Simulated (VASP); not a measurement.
Data:

```xyz
6
Lattice="2.9966 0.0000 0.0000 -1.4983 2.5951 0.0000 0.0000 0.0000 7.3097" Properties=species:S:1:pos:R:3 pbc="T T T"
Mg     0.0000     1.7301     4.8682
Mg     1.4983     0.8650     2.4415
Zn     2.9966     0.0000     7.3097
O      0.0000     1.7301     1.2576
O      1.4983     0.8650     6.0521
O      2.9966     0.0000     3.6549
```

These are PBEsol GGA, VASP's PBE PAW potentials (set 64) (plane waves; VASP) values and carry that method's errors. Numerical set-up: 520 eV cut-off, 11×11×4 Γ-centred mesh, Gaussian smearing of 0.010 eV, potentials Mg Zn O.

**Question.** Give the direction-averaged independent-particle dielectric function (no local fields, no excitons; a broadening of 0.1 eV leaves a tail below the gap, and fine structure carries the noise of the k-mesh).

**Answer.** 
```json
[
 {"ħω (eV)": "0.00", "ε₁": "3.81", "ε₂": "0.00"},
 {"ħω (eV)": "0.10", "ε₁": "3.81", "ε₂": "0.00"},
 {"ħω (eV)": "0.30", "ε₁": "3.82", "ε₂": "0.00"},
 {"ħω (eV)": "0.50", "ε₁": "3.82", "ε₂": "0.00"},
 {"ħω (eV)": "0.70", "ε₁": "3.83", "ε₂": "0.01"},
 {"ħω (eV)": "0.90", "ε₁": "3.85", "ε₂": "0.01"},
 {"ħω (eV)": "1.10", "ε₁": "3.87", "ε₂": "0.01"},
 {"ħω (eV)": "1.30", "ε₁": "3.89", "ε₂": "0.01"},
 {"ħω (eV)": "1.50", "ε₁": "3.91", "ε₂": "0.01"},
 {"ħω (eV)": "1.70", "ε₁": "3.95", "ε₂": "0.02"},
 {"ħω (eV)": "1.90", "ε₁": "3.98", "ε₂": "0.02"},
 {"ħω (eV)": "2.10", "ε₁": "4.03", "ε₂": "0.02"},
 {"ħω (eV)": "2.30", "ε₁": "4.08", "ε₂": "0.03"},
 {"ħω (eV)": "2.50", "ε₁": "4.14", "ε₂": "0.03"},
 {"ħω (eV)": "2.70", "ε₁": "4.22", "ε₂": "0.04"},
 {"ħω (eV)": "2.90", "ε₁": "4.31", "ε₂": "0.05"},
 {"ħω (eV)": "3.00", "ε₁": "4.37", "ε₂": "0.06"},
 {"ħω (eV)": "3.20", "ε₁": "4.52", "ε₂": "0.10"},
 {"ħω (eV)": "3.40", "ε₁": "4.75", "ε₂": "0.24"},
 {"ħω (eV)": "3.60", "ε₁": "4.64", "ε₂": "0.51"},
 {"ħω (eV)": "3.80", "ε₁": "4.68", "ε₂": "0.47"},
 {"ħω (eV)": "4.00", "ε₁": "5.03", "ε₂": "0.59"},
 {"ħω (eV)": "4.20", "ε₁": "4.87", "ε₂": "0.96"},
 {"ħω (eV)": "4.40", "ε₁": "5.09", "ε₂": "1.03"},
 {"ħω (eV)": "4.60", "ε₁": "4.75", "ε₂": "1.81"},
 {"ħω (eV)": "4.80", "ε₁": "4.57", "ε₂": "1.22"},
 {"ħω (eV)": "5.00", "ε₁": "4.55", "ε₂": "1.57"},
 {"ħω (eV)": "5.20", "ε₁": "4.85", "ε₂": "1.21"},
 {"ħω (eV)": "5.40", "ε₁": "4.63", "ε₂": "1.92"},
 {"ħω (eV)": "5.60", "ε₁": "4.52", "ε₂": "1.65"},
 {"ħω (eV)": "5.80", "ε₁": "4.52", "ε₂": "1.96"},
 {"ħω (eV)": "6.00", "ε₁": "4.39", "ε₂": "1.68"}
]
```
ε₂ peaks at 4.6 eV (height 1.8), 5.0 eV (height 1.6), 5.4 eV (height 1.9), 5.8 eV (height 2.0); ε₁(0) averages 3.81, so the electronic refractive index below the gap tends to √3.81 = 1.95.

The structure comes from a computed database's Mg2ZnO3 entry (P-3m1); how it stands against other phases isn't given here. It was relaxed first.
